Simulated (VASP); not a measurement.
Output of a VASP run:

File OUTCAR:
```
 ion  position               nearest neighbor table
   1  0.023  0.038  0.000-   2 2.63   3 2.67   3 2.70   2 2.78   2 2.80   3 2.84
   2  0.333  0.667  0.250-   1 2.63   1 2.78   1 2.80
   3  0.667  0.333  0.750-   1 2.67   1 2.70   1 2.84
  LATTYP: Found a hexagonal cell.
 ALAT       =     3.8862000657
 C/A-ratio  =     1.6115485292
 Subroutine PRICEL returns:
 Original cell was already a primitive cell.
 Subroutine GETGRP returns: Found  1 space group operations
The static configuration has the point symmetry C_1 .
The dynamic configuration has the point symmetry C_1 .
 Subroutine INISYM returns: Found  1 space group operations
 Subroutine IBZKPT returns following result:
 Found     38 irreducible k-points:

 Following reciprocal coordinates:
            Coordinates               Weight
  0.000000  0.000000  0.000000      1.000000
  0.200000 -0.000000  0.000000      2.000000
 -0.000000  0.200000  0.000000      2.000000
 -0.200000  0.200000  0.000000      2.000000
  0.400000 -0.000000  0.000000      2.000000
 -0.000000  0.400000  0.000000      2.000000
 -0.400000  0.400000  0.000000      2.000000
  0.200000  0.200000  0.000000      2.000000
 -0.200000  0.400000  0.000000      2.000000
 -0.400000  0.200000  0.000000      2.000000
  0.400000  0.200000  0.000000      2.000000
 -0.200000 -0.400000  0.000000      2.000000
  0.400000  0.400000  0.000000      2.000000
  0.000000  0.000000  0.333333      2.000000
  0.200000 -0.000000  0.333333      2.000000
 -0.000000  0.200000  0.333333      2.000000
 -0.200000  0.200000  0.333333      2.000000
 -0.200000  0.000000  0.333333      2.000000
  0.000000 -0.200000  0.333333      2.000000
  0.200000 -0.200000  0.333333      2.000000
  0.400000 -0.000000  0.333333      2.000000
 -0.000000  0.400000  0.333333      2.000000
 -0.400000  0.400000  0.333333      2.000000
 -0.400000  0.000000  0.333333      2.000000
  0.000000 -0.400000  0.333333      2.000000
  0.400000 -0.400000  0.333333      2.000000
  0.200000  0.200000  0.333333      2.000000
 -0.200000  0.400000  0.333333      2.000000
 -0.400000  0.200000  0.333333      2.000000
 -0.200000 -0.200000  0.333333      2.000000
  0.200000 -0.400000  0.333333      2.000000
  0.400000 -0.200000  0.333333      2.000000
  0.400000  0.200000  0.333333      2.000000
 -0.200000 -0.400000  0.333333      2.000000
  0.400000  0.400000  0.333333      2.000000
 -0.400000 -0.200000  0.333333      2.000000
  0.200000  0.400000  0.333333      2.000000
 -0.400000 -0.400000  0.333333      2.000000
   k-points           NKPTS =     38   k-points in BZ     NKDIM =     38   number of bands    NBANDS=     17
   number of dos      NEDOS =    301   number of ions     NIONS =      3
   total plane-waves  NPLWV =  32928
   dimension x,y,z NGX =    28 NGY =   28 NGZ =   42
   dimension x,y,z NGXF=    56 NGYF=   56 NGZF=   84
   ions per type =               1   2
   PREC   = accura    normal or accurate (medium, high low for compatibility)
   ISTART =      0    job   : 0-new  1-cont  2-samecut
   ICHARG =      2    charge: 1-file 2-atom 10-const
   ISPIN  =      1    spin polarized calculation?
   LNONCOLLINEAR =      F non collinear calculations
   LSORBIT =      F    spin-orbit coupling
   INIWAV =      1    electr: 0-lowe 1-rand  2-diag
   ENCUT  =  400.0 eV  29.40 Ry    5.42 a.u.   6.34  6.34 10.21*2*pi/ulx,y,z
   NELM   =    100;   NELMIN=  2; NELMDL= -5     # of ELM steps
   EDIFF  = 0.1E-05   stopping-criterion for ELM
   LREAL  =      F    real-space projection
   NLSPLINE    = F    spline interpolate recip. space projectors
   LMAXMIX     =    4 max onsite mixed and CHGCAR
   VOSKOWN=      0    Vosko Wilk Nusair interpolation
   EDIFFG = -.1E-01   stopping-criterion for IOM
   NSW    =     40    number of steps for IOM
   NBLOCK =      1;   KBLOCK =     40    inner block; outer block
   IBRION =      2    ionic relax: 0-MD 1-quasi-New 2-CG
...
```

### OSZICAR
```
...
       N       E                     dE             d eps       ncg     rms          rms(c)
DAV:   1    -0.118175116675E+02    0.19722E-04   -0.13549E-02  1504   0.742E-01    0.230E-02
DAV:   2    -0.118175482713E+02   -0.36604E-04   -0.38061E-04  1858   0.161E-01    0.650E-03
DAV:   3    -0.118175482847E+02   -0.13362E-07   -0.32359E-06  1715   0.148E-02
   4 F= -.11817548E+02 E0= -.11817548E+02  d E =-.432195E-01
       N       E                     dE             d eps       ncg     rms          rms(c)
DAV:   1    -0.118181234194E+02   -0.57515E-03   -0.20965E-01  1329   0.301E+00    0.106E-01
DAV:   2    -0.118187653561E+02   -0.64194E-03   -0.72081E-03  1963   0.688E-01    0.299E-02
DAV:   3    -0.118187702077E+02   -0.48516E-05   -0.17713E-04  1668   0.103E-01    0.253E-02
DAV:   4    -0.118187692662E+02    0.94143E-06   -0.11095E-05  1858   0.245E-02    0.132E-02
DAV:   5    -0.118187701534E+02   -0.88719E-06   -0.44584E-06  1695   0.157E-02
   5 F= -.11818770E+02 E0= -.11818770E+02  d E =-.122187E-02
       N       E                     dE             d eps       ncg     rms          rms(c)
DAV:   1    -0.118187603023E+02    0.89640E-05   -0.81522E-02  1330   0.188E+00    0.677E-02
DAV:   2    -0.118190112869E+02   -0.25098E-03   -0.28154E-03  1963   0.431E-01    0.187E-02
DAV:   3    -0.118190137040E+02   -0.24171E-05   -0.69053E-05  1667   0.639E-02    0.153E-02
DAV:   4    -0.118190136464E+02    0.57534E-07   -0.43890E-06  1798   0.159E-02
   6 F= -.11819014E+02 E0= -.11819014E+02  d E =-.146536E-02
       N       E                     dE             d eps       ncg     rms          rms(c)
DAV:   1    -0.118190222324E+02   -0.85284E-05   -0.59777E-02  1351   0.161E+00    0.574E-02
DAV:   2    -0.118191760081E+02   -0.15378E-03   -0.20195E-03  2113   0.366E-01    0.194E-02
DAV:   3    -0.118191756889E+02    0.31927E-06   -0.48537E-05  1579   0.509E-02    0.115E-02
DAV:   4    -0.118191743646E+02    0.13243E-05   -0.35829E-06  1797   0.141E-02    0.576E-03
DAV:   5    -0.118191742198E+02    0.14482E-06   -0.22278E-06  1306   0.104E-02
   7 F= -.11819174E+02 E0= -.11819174E+02  d E =-.160573E-03
       N       E                     dE             d eps       ncg     rms          rms(c)
DAV:   1    -0.118191744183E+02   -0.53681E-07   -0.28084E-04  1347   0.110E-01    0.366E-03
DAV:   2    -0.118191750888E+02   -0.67057E-06   -0.95055E-06  2034   0.254E-02
   8 F= -.11819175E+02 E0= -.11819175E+02  d E =-.161442E-03
       N       E                     dE             d eps       ncg     rms          rms(c)
DAV:   1    -0.118191971725E+02   -0.22754E-04   -0.32376E-03  1294   0.317E-01    0.162E-02
DAV:   2    -0.118192094110E+02   -0.12238E-04   -0.13805E-04  1597   0.783E-02    0.481E-03
DAV:   3    -0.118192091151E+02    0.29589E-06   -0.20821E-06  1476   0.124E-02
   9 F= -.11819209E+02 E0= -.11819209E+02  d E =-.340262E-04
       N       E                     dE             d eps       ncg     rms          rms(c)
DAV:   1    -0.118191936259E+02    0.15785E-04   -0.11358E-02  1296   0.594E-01    0.301E-02
DAV:   2    -0.118192356286E+02   -0.42003E-04   -0.47681E-04  1608   0.145E-01    0.969E-03
DAV:   3    -0.118192345733E+02    0.10553E-05   -0.79631E-06  1689   0.234E-02    0.657E-03
DAV:   4    -0.118192341693E+02    0.40401E-06   -0.21952E-06  1074   0.112E-02
  10 F= -.11819234E+02 E0= -.11819234E+02  d E =-.590804E-04
```

OUTCAR:
```
------------------------ aborting loop because EDIFF is reached ----------------------------------------
  FORCE on cell =-STRESS in cart. coord.  units (eV):
  Direction    XX          YY          ZZ          XY          YZ          ZX
  --------------------------------------------------------------------------------------
  Total        0.2448013      0.2465664      0.5747397     -0.0010243     -0.0033403     -0.0034233
  in kB        4.7882282      4.8227533     11.2417080     -0.0200343     -0.0653345     -0.0669594
  external PRESSURE =       6.9508965 kB  Pullay stress =       0.0000000 kB
  volume of cell :       81.91
      direct lattice vectors                 reciprocal lattice vectors
     1.943100000 -3.365548000  0.000000000     0.257320776 -0.148564216  0.000000000
     1.943100000  3.365548000  0.000000000     0.257320776  0.148564216  0.000000000
     0.000000000  0.000000000  6.262800000     0.000000000  0.000000000  0.159672990
 POSITION                                       TOTAL-FORCE (eV/Angst)
 -----------------------------------------------------------------------------------
      0.03989      0.01658      0.00020         0.000737      0.000358     -0.004930
      1.98343      1.13884      1.58072        -0.001428     -0.001205      0.008843
      1.98287     -1.10542      4.68187         0.000691      0.000847     -0.003913
 -----------------------------------------------------------------------------------
    total drift:                               -0.000005     -0.000370     -0.001176
  FREE ENERGIE OF THE ION-ELECTRON SYSTEM (eV)
  ---------------------------------------------------
  free  energy   TOTEN  =       -11.8192341693 eV

  energy  without entropy=      -11.8192341693  energy(sigma->0) =      -11.81923417

 reached required accuracy - stopping structural energy minimisation
```
(Selected blocks of OUTCAR.)

POSCAR:
```
SnSe2
1
    1.9431000000    -3.3655480000     0.0000000000
    1.9431000000     3.3655480000     0.0000000000
    0.0000000000     0.0000000000     6.2628000000
Sn Se
1 2
Direct
  0.0234502823   0.0383067039   0.0000000000
  0.3333330000   0.6666670000   0.2500000000
  0.6666670000   0.3333330000   0.7500000000
```

Question: Reconstruct the remaining input files.

Answer: One answer among several that fit: the input of the run itself, PBE GGA, plane waves, VASP's PBE PAW potentials (set 64).

INCAR:
```
# general
SYSTEM  = SnSe2
PREC    = Accurate
ENCUT   = 400   # plane-wave cut-off (eV)
LREAL   = F   # projection in real space or not
LASPH   = T   # aspherical one-centre terms

# electronic loop
EDIFF   = 1E-6   # SCF stop (eV)
NELM    = 100   # most electronic steps
ALGO    = Normal   # blocked Davidson
LMAXMIX = 4   # l cut-off of mixed one-centre charges

# smearing
ISMEAR  = 0   # Gaussian
SIGMA   = 0.05   # width (eV)

# functional
GGA     = PE   # PBE

# ions
IBRION  = 2   # conjugate gradients
NSW     = 40
ISIF    = 2   # forces and stress, cell fixed
EDIFFG  = -0.01

# output
LWAVE   = F
LCHARG  = F
```

### KPOINTS
```
Automatic mesh
0
Gamma
5 5 3
0 0 0
```

POTCAR, in this order: Sn_d Se (PBE.64 set). Program: vasp_std.

The compound is SnSe2 in the 1T layered structure. In the starting cell atoms are displaced from their ideal sites. This run relaxes the ions in a fixed cell.
